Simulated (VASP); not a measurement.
# NbTe2 in VASP: further runs

Runs on NbTe2. Level: PBE+D3(BJ). Tasks: single point.

All numbers are computed with VASP 6.6.1; they aren't measurements. Logs are shortened: lines on timing, memory, paths and dates and some standing lists are left out, and cuts for length are marked.

### 1 The slab as given

The cell holds a slab with vacuum, 3 atoms: a = 3.594 Å, b = 3.594 Å, c = 32.000 Å, α = 90.00°, β = 90.00°, γ = 120.00°.

The cell was built by a generator and needn't be a form met in nature.

### 2 Single point, PBE+D3(BJ)

INCAR

```
ALGO = Fast
DIPOL = 0.5 0.5 0.500
EDIFF = 1E-7
ENCUT = 520
GGA = PE
IDIPOL = 3
ISIF = 2
ISMEAR = 0
IVDW = 12
LASPH = True
LCHARG = False
LDIPOL = True
LREAL = False
LWAVE = False
NBANDS = 20
NELM = 60
PREC = Accurate
SIGMA = 0.1
```

KPOINTS

```
k-points
0
Gamma
  15 15 1
```

POSCAR

```
NbTe2
1.0
    3.5940000000      0.0000000000      0.0000000000
   -1.7970000000      3.1124953012      0.0000000000
    0.0000000000      0.0000000000     32.0000000000
Nb Te
1 2
Direct
    0.0000000000      0.0000000000      0.5000000000
    0.3333333333      0.6666666667      0.5525468750
    0.6666666667      0.3333333333      0.4474531250
```

Potentials or basis: VASP PAW PBE potentials, release 64 (Nb_sv, Te).

Launch:

```sh
$ cat potpaw_PBE.64/Nb_sv/POTCAR potpaw_PBE.64/Te/POTCAR > POTCAR
$ mpirun -np 1 vasp_std > vasp.out
```

OUTCAR:

```text
EDIFF = 1E-7
   ENCUT = 520
   GGA = PE
   ISIF = 2
   ISMEAR = 0
   IVDW = 12
   LASPH = True
   LREAL = False
   NELM = 60
   PREC = Accurate
 IVDW          = 12

 ion  position               nearest neighbor table
   1  0.000  0.000  0.500-   2 2.67   3 2.67   2 2.67   3 2.67   3 2.67   2 2.67
   2  0.333  0.667  0.553-   1 2.67   1 2.67   1 2.67
   3  0.667  0.333  0.447-   1 2.67   1 2.67   1 2.67

  LATTYP: Found a hexagonal cell.
 ALAT       =     3.5940000000
 C/A-ratio  =     8.9037284363

  Lattice vectors:

 A1 = (   3.5940000000,   0.0000000000,   0.0000000000)
 A2 = (  -1.7970000000,   3.1124953012,   0.0000000000)
 A3 = (   0.0000000000,   0.0000000000,  32.0000000000)

Analysis of symmetry for initial positions (statically):
=====================================================================
 Subroutine PRICEL returns:
 Original cell was already a primitive cell.

 Routine SETGRP: Setting up the symmetry group for a
 hexagonal supercell.

 Subroutine GETGRP returns: Found 12 space group operations
 (whereof 12 operations were pure point group operations)
 out of a pool of 24 trial point group operations.

The static configuration has the point symmetry D_3d.

Analysis of symmetry for dynamics (positions and initial velocities):
=====================================================================
 Subroutine PRICEL returns:
 Original cell was already a primitive cell.

 Routine SETGRP: Setting up the symmetry group for a
 hexagonal supercell.

 Subroutine GETGRP returns: Found 12 space group operations
 (whereof 12 operations were pure point group operations)
 out of a pool of 24 trial point group operations.

The dynamic configuration has the point symmetry D_3d.

 Subroutine INISYM returns: Found 12 space group operations
 (whereof 12 operations are pure point group operations),
 and found     1 'primitive' translations

----------------------------------------------------------------------------------------

                                     Primitive cell

  volume of cell :     357.9619

  direct lattice vectors                    reciprocal lattice vectors
     3.594000000  0.000000000  0.000000000     0.278241514  0.160642813  0.000000000
    -1.797000000  3.112495301  0.000000000     0.000000000  0.321285626  0.000000000
     0.000000000  0.000000000 32.000000000     0.000000000  0.000000000  0.031250000

  length of vectors
     3.594000000  3.594000000 32.000000000     0.321285626  0.321285626  0.031250000

  position of ions in fractional coordinates (direct lattice)
     0.000000000  0.000000000  0.500000000
     0.333333333  0.666666667  0.552546875
     0.666666667  0.333333333  0.447453125

  ion indices of the primitive-cell ions
   primitive index   ion index
                 1           1
                 2           2
                 3           3

----------------------------------------------------------------------------------------

 KPOINTS: k-points

Automatic generation of k-mesh.
 Grid dimensions read from file:
 generate k-points for:   15   15    1

 Generating k-lattice:

  Cartesian coordinates                     Fractional coordinates (reciprocal lattice)
     0.018549434  0.010709521  0.000000000     0.066666667 -0.000000000  0.000000000
     0.000000000  0.021419042  0.000000000     0.000000000  0.066666667  0.000000000
     0.000000000  0.000000000  0.031250000     0.000000000  0.000000000  1.000000000

  Length of vectors
     0.021419042  0.021419042  0.031250000

  Shift w.r.t. Gamma in fractional coordinates (k-lattice)
     0.000000000  0.000000000  0.000000000

 Subroutine IBZKPT returns following result:
 ===========================================

 Found     27 irreducible k-points:

 Following reciprocal coordinates:
            Coordinates               Weight
  0.000000  0.000000  0.000000      1.000000
  0.066667 -0.000000  0.000000      6.000000
  0.133333 -0.000000  0.000000      6.000000
  0.200000  0.000000  0.000000      6.000000
  0.266667 -0.000000  0.000000      6.000000
  0.333333 -0.000000  0.000000      6.000000
[... 16 lines left out ...]
  0.333333  0.200000  0.000000     12.000000
  0.400000  0.200000  0.000000      6.000000
 [... further k-points ...]
   k-points           NKPTS =     27   k-points in BZ     NKDIM =     27   number of bands    NBANDS=     20
   number of dos      NEDOS =    301   number of ions     NIONS =      3
   total plane-waves  NPLWV = 188160
   dimension x,y,z NGX =    28 NGY =   28 NGZ =  240
   dimension x,y,z NGXF=    56 NGYF=   56 NGZF=  480
   ions per type =               1   2
   NGX,Y,Z   is equivalent  to a cutoff of  12.95, 12.95, 12.47 a.u.
   NGXF,Y,Z  is equivalent  to a cutoff of  25.90, 25.90, 24.94 a.u.
 SYSTEM =  unknown system
   PREC   = accura    normal or accurate (medium, high low for compatibility)
   ISTART =      0    job   : 0-new  1-cont  2-samecut
   ICHARG =      2    charge: 1-file 2-atom 10-const
   ISPIN  =      1    spin polarized calculation?
   LNONCOLLINEAR =      F non collinear calculations
   LSORBIT =      F    spin-orbit coupling
   LASPH  =      T    aspherical Exc in radial PAW
   ENCUT  =  520.0 eV  38.22 Ry    6.18 a.u.   6.68  6.68 59.50*2*pi/ulx,y,z
   NELM   =     60;   NELMIN=  2; NELMDL= -5     # of ELM steps
   EDIFF  = 0.1E-06   stopping-criterion for ELM
   LREAL  =      F    real-space projection
   EDIFFG = 0.1E-05   stopping-criterion for IOM
   NSW    =      0    number of steps for IOM
   IBRION =     -1    ionic relax: 0-MD 1-quasi-New 2-CG
   NFREE  =      0    steps in history (QN), initial steepest desc. (CG)
   ISIF   =      2    stress and relaxation
   ISYM   =      2    0-nonsym 1-usesym 2-fastsym
   POTIM  = 0.5000    time-step for ionic-motion
   TEBEG  =    0.0;   TEEND  =   0.0 temperature during run
   PSTRESS=    0.0 pullay stress
   NELECT =      25.0000    total number of electrons
   NUPDOWN=      -1.0000    fix difference up-down
   EMIN   =  10.00;   EMAX   =-10.00  energy-range for DOS
   EFERMI =   0.00;   METHOD = LEGACY
   ISMEAR =     0;   SIGMA  =   0.10  broadening in eV -4-tet -1-fermi 0-gaus
   EFERMI_NEDOS =   21; number of points for ismear=-14 and -15
   IALGO  =     68    algorithm
   IMIX   =      4    mixing-type and parameters
     AMIX     =   0.40;   BMIX     =  1.00
     AMIX_MAG =   1.60;   BMIX_MAG =  1.00
  volume/ion in A,a.u.               =     119.32       805.22
  Fermi-wavevector in a.u.,A,eV,Ry     =   0.674180  1.274016  6.184103  0.454519
  Thomas-Fermi vector in A             =   1.750821
   LORBIT       =      0    0 simple, 1 ext, 2 COOP (PROOUT), +10 PAW based schemes
   GGA     = PE    functional components
   LHFCALC =     F    Hartree Fock is set to
   AEXX    =    0.0000 exact exchange contribution
   IVDW    =    12    specifies the selected vdW correction
   LEPSILON=     F    determine dielectric tensor
   LRPA    =     F    only Hartree local field effects (RPA)
 non-spin polarized calculation
 RMM-DIIS sequential band-by-band and
 Gauss-broadening in eV      SIGMA  =   0.10
  energy-cutoff  :      520.00
  volume of cell :      357.96
 maximum number of plane-waves:      9707
 NGX is ok and might be reduce to    28
   NGX = 13   NGY = 13   NGZ =119

 dipolmoment           0.000000      0.000000     -0.000000 electrons x Angstroem

 number of electron      25.0000002 magnetization

 dipolmoment           0.000000      0.000000      0.000000 electrons x Angstroem

 Free energy of the ion-electron system (eV)
  ---------------------------------------------------
  ext. energy  EPLUGINS =         0.00000000
  ---------------------------------------------------
  free energy    TOTEN  =       -17.22206562 eV

  energy without entropy =      -17.21013988  energy(sigma->0) =      -17.21610275

 E-fermi :  -1.8206     XC(G=0):  -2.5446

 val. band max:       -1.8209841863   @ k =   0.0667  -0.0000   0.0000
 cond. band min:      -1.7814539186   @ k =   0.0000   0.0000   0.0000
 fundamental gap:      0.0395302677
 Fermi energy:        -1.8205883200

 k-point     1 :       0.0000    0.0000    0.0000
  band No.  band energies     occupation
      1     -56.9208      2.00000
      2     -33.0508      2.00000
      3     -33.0331      2.00000
      4     -33.0331      2.00000
      5     -14.8138      2.00000
      6     -13.5901      2.00000
[... 12 lines left out ...]
     19       2.8403      0.00000
     20       3.3905      0.00000

 k-point     2 :       0.0667   -0.0000    0.0000
  band No.  band energies     occupation
      1     -56.9201      2.00000
      2     -33.0486      2.00000
      3     -33.0418      2.00000
      4     -33.0350      2.00000
      5     -14.7487      2.00000
      6     -13.5635      2.00000
[... 12 lines left out ...]
     19       2.7338      0.00000
     20       3.2009      0.00000

 k-point     3 :       0.1333   -0.0000    0.0000
  band No.  band energies     occupation
      1     -56.9183      2.00000
      2     -33.0666      2.00000
      3     -33.0421      2.00000
      4     -33.0404      2.00000
      5     -14.5579      2.00000
      6     -13.4862      2.00000
[... 12 lines left out ...]
     19       2.6499      0.00000
     20       3.1201      0.00000

 k-point     4 :       0.2000    0.0000    0.0000
  band No.  band energies     occupation
      1     -56.9155      2.00000
      2     -33.1026      2.00000
      3     -33.0483      2.00000
      4     -33.0326      2.00000
      5     -14.2563      2.00000
      6     -13.3650      2.00000
[... 429 lines left out ...]
 k-point    23 :       0.3333    0.2000    0.0000
  band No.  band energies     occupation
      1     -56.9049      2.00000
      2     -33.2027      2.00000
      3     -33.1159      2.00000
      4     -32.9958      2.00000
      5     -12.8454      2.00000
      6     -12.6182      2.00000
[... 12 lines left out ...]
     19       4.3340      0.00000
     20       4.9417      0.00000

 k-point    24 :       0.4000    0.2000    0.0000
  band No.  band energies     occupation
      1     -56.9043      2.00000
      2     -33.2065      2.00000
      3     -33.1204      2.00000
      4     -32.9940      2.00000
      5     -12.8053      2.00000
      6     -12.5090      2.00000
[... 12 lines left out ...]
     19       4.0737      0.00000
     20       5.1995      0.00000

 [... further k-points ...]

------------------------ aborting loop because EDIFF is reached ----------------------------------------

 vacuum level on the upper side and lower side of the slab       (xc-potential included)        -0.007        -0.007

 Edisp (eV)   -1.24016

 E8    (eV) :    -0.6131

  FORCE on cell =-STRESS in cart. coord.  units (eV):
  Direction    XX          YY          ZZ          XY          YZ          ZX
  --------------------------------------------------------------------------------------
  -------------------------------------------------------------------------------------
  Total       4.50503     4.50503     8.57244     0.00000     0.00000     0.00000
  in kB      20.16378    20.16378    38.36880     0.00000     0.00000     0.00000
  external pressure =       26.23 kB  Pullay stress =        0.00 kB

 VOLUME and BASIS-vectors are now :
 -----------------------------------------------------------------------------
  energy-cutoff  :      520.00
  volume of cell :      357.96
      direct lattice vectors                 reciprocal lattice vectors
     3.594000000  0.000000000  0.000000000     0.278241514  0.160642813  0.000000000
    -1.797000000  3.112495301  0.000000000     0.000000000  0.321285626  0.000000000
     0.000000000  0.000000000 32.000000000     0.000000000  0.000000000  0.031250000

 POSITION                                       TOTAL-FORCE (eV/Angst)
 -----------------------------------------------------------------------------------
      0.00000      0.00000     16.00000         0.000000      0.000000     -0.000000
     -0.00000      2.07500     17.68150        -0.000000     -0.000000      2.554377
      1.79700      1.03750     14.31850        -0.000000      0.000000     -2.554377
 -----------------------------------------------------------------------------------
    total drift:                                0.000000      0.000000      0.000000

  FREE ENERGIE OF THE ION-ELECTRON SYSTEM (eV)
  ---------------------------------------------------
  free  energy   TOTEN  =       -18.4622285846 eV

  energy  without entropy=      -18.4503028362  energy(sigma->0) =      -18.45626571

 vacuum level on the upper side and lower side of the slab         2.772         2.772
```

Wall time 15 min (1 thread of AMD EPYC 7R13 (Zen 3), shared host); peak memory 0.53 GiB.

What came out:

```
Free energy                : -18.4622 eV
Largest force              : 2.554 eV/Å
Band gap on the k mesh     : none (metal or under the smearing width)
Dispersion energy per atom : -0.413 eV
```

Forces on the atoms (eV/Å):
```
Nb   0.000  0.000  0.000
Te   0.000  0.000  2.554
Te   0.000  0.000 -2.554
```

Spin-orbit coupling is left out, which matters for the levels of Te.

(Part 1 of 2 ends here.)
